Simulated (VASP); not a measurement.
# A VASP study of MnO2 (Pyrolusite) (PBEsol + D3(BJ) + U): structure first, properties next, part 6 of 10

Aim: relax MnO2 (Pyrolusite) with PBEsol + D3(BJ) + U, compute its properties on that cell and hold them against experiment. The start is a cell from a database of measured crystal structures.

VASP 6.6.1, plane waves and PAW; the level of theory is named at each step.

So far, gap on the k-mesh (eV): step 3 (magnetic order: antiferromagnetic within the cell) 0.224; step 6 (magnetic order: antiferromagnetic, q = (1/2, 1/2, 0)) 0.0278.

**8. Relaxing cell and atoms (PBEsol + D3(BJ) + U)**

This step: PBEsol with D3(BJ), DFT+U (Mn d 5 eV), spin-polarised from an antiferromagnetic start; plane waves and PAW (Mn_pv, O) (VASP 6.6.1).

System of this step: MnO2 (Pyrolusite). The structure is tetragonal, space group P4_2/mnm (No. 136). The conventional cell has a = 4.398 Å, b = 4.398 Å, c = 2.873 Å, α = 90.00°, β = 90.00°, γ = 90.00°. Nearest to Mn lie 6 O at 1.88 to 1.90 Å. Nearest to O lie 3 Mn at 1.88 to 1.90 Å. Farther neighbours and most contacts between anions are not listed.

The start need not lie at this functional's minimum. ISIF = 3 frees volume, shape and positions, and EDIFFG sets the threshold on forces and stress at which the search stops.

Input file INCAR:

```
SYSTEM = MnO2
PREC = Accurate
ENCUT = 520
EDIFF = 1E-06
NELM = 100
ISMEAR = 0
SIGMA = 0.05
LREAL = .FALSE.
ALGO = Normal
GGA = PS
IVDW = 12
NBANDS = 34
ISPIN = 2
MAGMOM = 3.03 -3.03 -0 0 -0 0
LDAU = .TRUE.
LDAUTYPE = 2
LDAUL = 2 -1
LDAUU = 5 0
LDAUJ = 0 0
LDAUPRINT = 1
LASPH = .TRUE.
LMAXMIX = 4
LORBIT = 11
LWAVE = .FALSE.
LCHARG = .FALSE.
KPAR = 8
IBRION = 2
NSW = 60
ISIF = 3
EDIFFG = -0.01
```

Input file POSCAR:

```
MnO2
1.0
    4.3983000000      0.0000000000      0.0000000000
    0.0000000000      4.3983000000      0.0000000000
    0.0000000000      0.0000000000      2.8730000000
Mn O
2 4
Direct
    0.0000000000      0.0000000000      0.0000000000
    0.5000000000      0.5000000000      0.5000000000
    0.3051500000      0.3051500000      0.0000000000
    0.1948500000      0.8051500000      0.5000000000
    0.6948500000      0.6948500000      0.0000000000
    0.8051500000      0.1948500000      0.5000000000
```

Input file KPOINTS:

```
Automatic mesh
0
Gamma
5 5 7
0 0 0
```

Potentials, in the order of the species: Mn_pv and O (PBE family, release 64).

The run is started by

```sh
> mpirun -np 8 vasp_std
```

What it wrote:

```text
[... set-up lines as in an earlier step ...]
 entering main loop
       N       E                     dE             d eps       ncg     rms          rms(c)
DAV:   1     0.639764360074E+03    0.63976E+03   -0.27776E+04  3320   0.178E+03
DAV:   2     0.642349534954E+01   -0.63334E+03   -0.58189E+03  3538   0.515E+02
DAV:   3    -0.544292570952E+02   -0.60853E+02   -0.59578E+02  3426   0.170E+02
DAV:   4    -0.558798488923E+02   -0.14506E+01   -0.14440E+01  3514   0.264E+01
DAV:   5    -0.558968975292E+02   -0.17049E-01   -0.17043E-01  3552   0.309E+00    0.443E+01
DAV:   6    -0.464010622031E+02    0.94958E+01   -0.83704E+01  3736   0.107E+02    0.403E+01
DAV:   7    -0.443029180966E+02    0.20981E+01   -0.28195E+01  3382   0.763E+01    0.192E+01
DAV:   8    -0.435217806572E+02    0.78114E+00   -0.30149E+00  3386   0.194E+01    0.803E+00
DAV:   9    -0.435126966942E+02    0.90840E-02   -0.53033E-01  3688   0.143E+01    0.409E+00
DAV:  10    -0.434709360193E+02    0.41761E-01   -0.34715E-01  3388   0.744E+00    0.112E+00
DAV:  11    -0.434759326052E+02   -0.49966E-02   -0.20762E-02  3436   0.111E+00    0.434E-01
DAV:  12    -0.434764821220E+02   -0.54952E-03   -0.11986E-03  3738   0.258E-01    0.202E-01
DAV:  13    -0.434766389508E+02   -0.15683E-03   -0.24219E-04  3422   0.140E-01    0.693E-02
DAV:  14    -0.434766727759E+02   -0.33825E-04   -0.50461E-05  3524   0.613E-02    0.269E-02
DAV:  15    -0.434766778473E+02   -0.50714E-05   -0.11068E-05  3422   0.308E-02    0.911E-03
DAV:  16    -0.434766778932E+02   -0.45882E-07   -0.10293E-06  1900   0.990E-03
   1 F= -.44241818E+02 E0= -.44241817E+02  d E =-.442418E+02  mag=     0.0000
 curvature:   0.00 expect dE= 0.000E+00 dE for cont linesearch  0.000E+00
 trial: gam= 0.00000 g(F)=  0.505E-03 g(S)=  0.157E-01 ort = 0.000E+00 (trialstep = 0.100E+01)
 search vector abs. value=  0.162E-01
 bond charge predicted
       N       E                     dE             d eps       ncg     rms          rms(c)
DAV:   1    -0.435492317373E+02   -0.72554E-01   -0.25236E+00  3284   0.133E+01    0.254E+00
DAV:   2    -0.435143040800E+02    0.34928E-01   -0.23797E-01  3340   0.713E+00    0.266E+00
DAV:   3    -0.434950049834E+02    0.19299E-01   -0.29419E-02  3692   0.306E+00    0.879E-01
DAV:   4    -0.434893843915E+02    0.56206E-02   -0.25517E-02  3448   0.978E-01    0.434E-01
DAV:   5    -0.434880802994E+02    0.13041E-02   -0.29453E-03  3822   0.778E-01    0.192E-01
DAV:   6    -0.434879891680E+02    0.91131E-04   -0.17522E-03  3412   0.337E-01    0.977E-02
DAV:   7    -0.434879787643E+02    0.10404E-04   -0.11514E-04  3640   0.864E-02    0.534E-02
DAV:   8    -0.434879858622E+02   -0.70979E-05   -0.31750E-05  3474   0.347E-02    0.284E-02
DAV:   9    -0.434879879863E+02   -0.21241E-05   -0.39310E-06  3040   0.201E-02    0.631E-03
DAV:  10    -0.434879880184E+02   -0.32143E-07   -0.27104E-06  2770   0.110E-02
   2 F= -.44246498E+02 E0= -.44246497E+02  d E =-.467959E-02  mag=    -0.0000
[...]
3 F= -.44247465E+02 E0= -.44247464E+02  d E =-.564629E-02  mag=     0.0000
[...]
4 F= -.44249362E+02 E0= -.44249362E+02  d E =-.189709E-02  mag=     0.0000
[...]
5 F= -.44249363E+02 E0= -.44249363E+02  d E =-.189805E-02  mag=    -0.0000
[...]
6 F= -.44249363E+02 E0= -.44249363E+02  d E =-.189877E-02  mag=     0.0000
 curvature:  -0.35 expect dE=-0.723E-04 dE for cont linesearch -0.309E-06
 ZBRENT: accuracy reached
 trial: gam= 0.02758 g(F)=  0.146E-03 g(S)=  0.628E-04 ort = 0.690E-04 (trialstep = 0.936E+00)
 search vector abs. value=  0.217E-03
 bond charge predicted
       N       E                     dE             d eps       ncg     rms          rms(c)
DAV:   1    -0.434871833010E+02   -0.13361E-02   -0.48992E-02  3272   0.169E+00    0.257E-01
DAV:   2    -0.434869044025E+02    0.27890E-03   -0.32951E-03  3378   0.840E-01    0.304E-01
DAV:   3    -0.434867025006E+02    0.20190E-03   -0.37992E-04  3802   0.343E-01    0.600E-02
DAV:   4    -0.434866904658E+02    0.12035E-04   -0.21994E-04  3374   0.825E-02    0.355E-02
DAV:   5    -0.434866841521E+02    0.63137E-05   -0.11661E-05  3656   0.556E-02    0.169E-02
DAV:   6    -0.434866834393E+02    0.71281E-06   -0.10153E-05  3376   0.266E-02    0.726E-03
DAV:   7    -0.434866832795E+02    0.15981E-06   -0.98990E-07  1644   0.793E-03
   7 F= -.44249442E+02 E0= -.44249442E+02  d E =-.788093E-04  mag=     0.0000
 trial-energy change:   -0.000079  1 .order   -0.000080   -0.000197    0.000038
 step:   0.7859(harm=  0.7859)  dis= 0.00080  next Energy=   -44.249446 (dE=-0.829E-04)
 reached required accuracy - stopping structural energy minimisation
```

It took 32 s on 8 MPI ranks of Intel Xeon 6975P-C (Granite Rapids), shared host; peak memory 2.3 GiB.

From OUTCAR (step 8):

```text
   k-points           NKPTS =     24   k-points in BZ     NKDIM =     24   number of bands    NBANDS=     34

   NELECT =      50.0000    total number of electrons

 Edisp (eV)   -0.76352

atom =   1  type =  1  l = 2

 onsite density matrix

spin component  1

  0.6383  0.0000  0.2062  0.0000  0.0000
  0.0000  0.7439  0.0000  0.2256  0.0000
  0.2062  0.0000  0.8316  0.0000 -0.0000
  0.0000  0.2256  0.0000  0.7439  0.0000
  0.0000  0.0000 -0.0000  0.0000  0.9694

spin component  2

  0.2365  0.0000 -0.1163  0.0000 -0.0000
  0.0000  0.2184  0.0000 -0.1105  0.0000
 -0.1163  0.0000  0.1382  0.0000 -0.0000
  0.0000 -0.1105  0.0000  0.2184  0.0000
 -0.0000  0.0000 -0.0000  0.0000  0.1188

 occupancies and eigenvectors

  o =  0.0611  v =  0.0000  0.0000  0.0000  0.0000  0.0000  0.5525  0.0000  0.8335  0.0000  0.0000      0.0000  0.0000  0.0000  0.0000  0.0000  0.0000  0.0000  0.0000  0.0000  0.0000
  o =  0.1079  v =  0.0000  0.0000  0.0000  0.0000  0.0000 -0.0000  0.7071 -0.0000  0.7071  0.0000      0.0000  0.0000  0.0000  0.0000  0.0000  0.0000  0.0000  0.0000  0.0000  0.0000
  o =  0.1188  v =  0.0000  0.0000  0.0000  0.0000  0.0000 -0.0000 -0.0000 -0.0000 -0.0000  1.0000      0.0000  0.0000  0.0000  0.0000  0.0000  0.0000  0.0000  0.0000  0.0000  0.0000
  o =  0.3136  v =  0.0000  0.0000  0.0000  0.0000  0.0000  0.8335 -0.0000 -0.5525  0.0000  0.0000      0.0000  0.0000  0.0000  0.0000  0.0000  0.0000  0.0000  0.0000  0.0000  0.0000
  o =  0.3289  v =  0.0000  0.0000  0.0000  0.0000  0.0000  0.0000  0.7071 -0.0000 -0.7071 -0.0000      0.0000  0.0000  0.0000  0.0000  0.0000  0.0000  0.0000  0.0000  0.0000  0.0000
  o =  0.5072  v = -0.8439  0.0000  0.5365  0.0000  0.0000  0.0000  0.0000  0.0000  0.0000  0.0000      0.0000  0.0000  0.0000  0.0000  0.0000  0.0000  0.0000  0.0000  0.0000  0.0000
  o =  0.5182  v =  0.0000 -0.7071 -0.0000  0.7071  0.0000  0.0000  0.0000  0.0000  0.0000  0.0000      0.0000  0.0000  0.0000  0.0000  0.0000  0.0000  0.0000  0.0000  0.0000  0.0000
  o =  0.9627  v = -0.5365  0.0000 -0.8439  0.0000 -0.0000  0.0000  0.0000  0.0000  0.0000  0.0000      0.0000  0.0000  0.0000  0.0000  0.0000  0.0000  0.0000  0.0000  0.0000  0.0000
  o =  0.9694  v =  0.0000 -0.0000 -0.0000 -0.0000  1.0000  0.0000  0.0000  0.0000  0.0000  0.0000      0.0000  0.0000  0.0000  0.0000  0.0000  0.0000  0.0000  0.0000  0.0000  0.0000
  o =  0.9695  v =  0.0000  0.7071 -0.0000  0.7071  0.0000  0.0000  0.0000  0.0000  0.0000  0.0000      0.0000  0.0000  0.0000  0.0000  0.0000  0.0000  0.0000  0.0000  0.0000  0.0000

atom =   2  type =  1  l = 2

 onsite density matrix

spin component  1

  0.2365  0.0000  0.1163  0.0000  0.0000
  0.0000  0.2184  0.0000  0.1105  0.0000
  0.1163  0.0000  0.1382  0.0000  0.0000
  0.0000  0.1105  0.0000  0.2184  0.0000
  0.0000  0.0000  0.0000  0.0000  0.1188

spin component  2

  0.6383  0.0000 -0.2062  0.0000  0.0000
  0.0000  0.7439  0.0000 -0.2256  0.0000
 -0.2062  0.0000  0.8316  0.0000 -0.0000
  0.0000 -0.2256  0.0000  0.7439  0.0000
  0.0000  0.0000 -0.0000  0.0000  0.9694

 occupancies and eigenvectors

  o =  0.0611  v = -0.5525  0.0000  0.8335  0.0000 -0.0000  0.0000  0.0000  0.0000  0.0000  0.0000      0.0000  0.0000  0.0000  0.0000  0.0000  0.0000  0.0000  0.0000  0.0000  0.0000
  o =  0.1079  v =  0.0000 -0.7071  0.0000  0.7071 -0.0000  0.0000  0.0000  0.0000  0.0000  0.0000      0.0000  0.0000  0.0000  0.0000  0.0000  0.0000  0.0000  0.0000  0.0000  0.0000
  o =  0.1188  v = -0.0000 -0.0000  0.0000  0.0000  1.0000  0.0000  0.0000  0.0000  0.0000  0.0000      0.0000  0.0000  0.0000  0.0000  0.0000  0.0000  0.0000  0.0000  0.0000  0.0000
  o =  0.3136  v = -0.8335  0.0000 -0.5525  0.0000 -0.0000  0.0000  0.0000  0.0000  0.0000  0.0000      0.0000  0.0000  0.0000  0.0000  0.0000  0.0000  0.0000  0.0000  0.0000  0.0000
  o =  0.3289  v =  0.0000 -0.7071  0.0000 -0.7071 -0.0000  0.0000  0.0000  0.0000  0.0000  0.0000      0.0000  0.0000  0.0000  0.0000  0.0000  0.0000  0.0000  0.0000  0.0000  0.0000
  o =  0.5072  v =  0.0000  0.0000  0.0000  0.0000  0.0000  0.8439 -0.0000  0.5365  0.0000  0.0000      0.0000  0.0000  0.0000  0.0000  0.0000  0.0000  0.0000  0.0000  0.0000  0.0000
  o =  0.5182  v =  0.0000  0.0000  0.0000  0.0000  0.0000  0.0000  0.7071  0.0000  0.7071  0.0000      0.0000  0.0000  0.0000  0.0000  0.0000  0.0000  0.0000  0.0000  0.0000  0.0000
  o =  0.9627  v =  0.0000  0.0000  0.0000  0.0000  0.0000  0.5365  0.0000 -0.8439  0.0000 -0.0000      0.0000  0.0000  0.0000  0.0000  0.0000  0.0000  0.0000  0.0000  0.0000  0.0000
  o =  0.9694  v =  0.0000  0.0000  0.0000  0.0000  0.0000  0.0000 -0.0000 -0.0000  0.0000  1.0000      0.0000  0.0000  0.0000  0.0000  0.0000  0.0000  0.0000  0.0000  0.0000  0.0000
  o =  0.9695  v =  0.0000  0.0000  0.0000  0.0000  0.0000  0.0000  0.7071  0.0000 -0.7071  0.0000      0.0000  0.0000  0.0000  0.0000  0.0000  0.0000  0.0000  0.0000  0.0000  0.0000

 E-fermi :   5.1430

 spin component 1
 k-point     1 :       0.0000    0.0000    0.0000
  band No.  band energies     occupation
    ...
     21       2.1249      1.00000
     22       3.6943      1.00000
     23       4.3581      1.00000
     24       4.3981      1.00000
     25       5.0157      0.99984
     26       5.2704      0.00016
     27       6.5260      0.00000
     28       7.5210      0.00000
     29       8.5761      0.00000
     30       8.8319      0.00000
    ...

 k-point     2 :       0.2000    0.0000    0.0000
  band No.  band energies     occupation
    ...
     21       2.1789      1.00000
     22       3.5292      1.00000
     23       3.8955      1.00000
     24       3.9881      1.00000
     25       4.8265      1.00000
     26       6.0856      0.00000
     27       6.7855      0.00000
     28       7.5894      0.00000
     29       8.5477      0.00000
     30       8.6346      0.00000
    ...

 Edisp (eV)   -0.76276

  Total      -0.00422    -0.00422     0.01022    -0.00000     0.00000     0.00000
  in kB      -0.12121    -0.12121     0.29383    -0.00000     0.00000     0.00000
  external pressure =        0.02 kB  Pullay stress =        0.00 kB

 POSITION                                       TOTAL-FORCE (eV/Angst)
 -----------------------------------------------------------------------------------
      0.00000      0.00000      0.00000        -0.000000      0.000000     -0.000000
      2.19070      2.19070      1.45182        -0.000000      0.000000     -0.000000
      1.33910      1.33910      0.00000        -0.004981     -0.004981      0.000000
      0.85161      3.52980      1.45182         0.004981     -0.004981      0.000000
      3.04231      3.04231      0.00000         0.004981      0.004981     -0.000000
      3.52980      0.85161      1.45182        -0.004981      0.004981     -0.000000
 -----------------------------------------------------------------------------------
    total drift:                                0.000000      0.000000      0.000000

  FREE ENERGIE OF THE ION-ELECTRON SYSTEM (eV)
  ---------------------------------------------------
  free  energy   TOTEN  =       -44.2494422139 eV

  energy  without entropy=      -44.2494417229  energy(sigma->0) =      -44.24944197

 reached required accuracy - stopping structural energy minimisation

 magnetization (x)
# of ion       s       p       d       tot
------------------------------------------
    1        0.016   0.031   2.994   3.041
    2       -0.016  -0.031  -2.994  -3.041
    3       -0.000   0.005   0.000   0.005
    4        0.000  -0.005   0.000  -0.005
    5       -0.000   0.005   0.000   0.005
    6        0.000  -0.005   0.000  -0.005
--------------------------------------------------
tot          0.000   0.000   0.000   0.000

[... 6 parts as in an earlier step ...]

[... 13 further parts left out ...]
```

CONTCAR:

```
MnO2
   1.00000000000000
     4.3814096202831170    0.0000000000000000    0.0000000000000000
    -0.0000000000000000    4.3814096202831170    0.0000000000000000
     0.0000000000000000    0.0000000000000000    2.9036451536207548
  Mn              O
     2     4
Direct
     0.0000000000000000    0.0000000000000000    0.0000000000000000
     0.5000000000000000    0.5000000000000000    0.5000000000000000
     0.3056318733904786    0.3056318733904786    0.0000000000000000
     0.1943681266095214    0.8056318733904785    0.5000000000000000
     0.6943681266095215    0.6943681266095215    0.0000000000000000
     0.8056318733904785    0.1943681266095214    0.5000000000000000
```

The magnetic order is the lowest of the few collinear ones that converged above; longer or canted patterns were not tried. The run keeps the 16 symmetry operations of its start, so it cannot find a distortion of lower symmetry.

Relaxation path:

```csv
step,energy less that of the first step (eV),largest force (eV/Å),pressure (GPa),volume (Å³)
1,0.0000,0.0512,1.02,55.58
2,-0.0047,0.1475,-1.48,56.05
3,-0.0056,0.0904,-0.79,55.91
4,-0.0075,0.0259,0.23,55.68
5,-0.0075,0.0287,0.07,55.69
6,-0.0075,0.0275,0.14,55.69
7,-0.0076,0.0070,0.00,55.74
```

```csv
"conventional cell, symmetrised",before,after,change
a (Å),4.398,4.381,-0.4 %
b (Å),4.398,4.381,-0.4 %
c (Å),2.873,2.904,+1.1 %
volume (Å³/atom),9.26,9.29,+0.3 %
```

Final coordinates:

```
Mn O
1.0
     4.38141    0.00000    0.00000
     0.00000    4.38141    0.00000
     0.00000    0.00000    2.90365
Mn O
2 4
Direct
  0.00000 0.00000 0.00000
  0.50000 0.50000 0.50000
  0.30563 0.30563 0.00000
  0.19437 0.80563 0.50000
  0.69437 0.69437 0.00000
  0.80563 0.19437 0.50000
```

Numbers from this step:

```
electrons                       : 50
bands                           : 34
irreducible k-points            : 24
symmetry operations             : 16
free energy (TOTEN)             : -44.25 eV
Fermi energy                    : 5.143 eV
pressure                        : 0.001714 GPa
valence top at k                : 0, 0, 0
conduction bottom at k          : 0, 0, 0
SCF cycles over all ionic steps : 58
gap on the k-mesh               : 0.2547 eV
least direct gap on the k-mesh  : 0.2547 eV
```

Spin moment in the PAW sphere by atom:

```csv
atom,spin moment in the PAW sphere (μB)
Mn1,3.04
Mn2,-3.04
O3,0.01
O4,-0.01
O5,0.01
O6,-0.01
```

It ends with a largest force of 0.007 eV/Å and a pressure of 0.00 GPa.

(Continued in part 7 of 10.)

[Lines on the potential files, build, host, timing and source positions are cut from VASP's logs without a mark.]

[Logs are printed without paths, hosts, clocks, repeated set-up lines and the standing remarks that a program may print on its own settings, such as how far it seeks lower states.]

[Hosts, paths, dates, database ids (printed as entryN), source tags and the programs' standing remarks are cut or masked in the printed files.]

[A measured line is paired with the nearest computed mode of its activity, which favours agreement.]

[In band tables of VASP the shares of atoms and orbitals are scaled to a sum of 1 inside the atoms' spheres.]
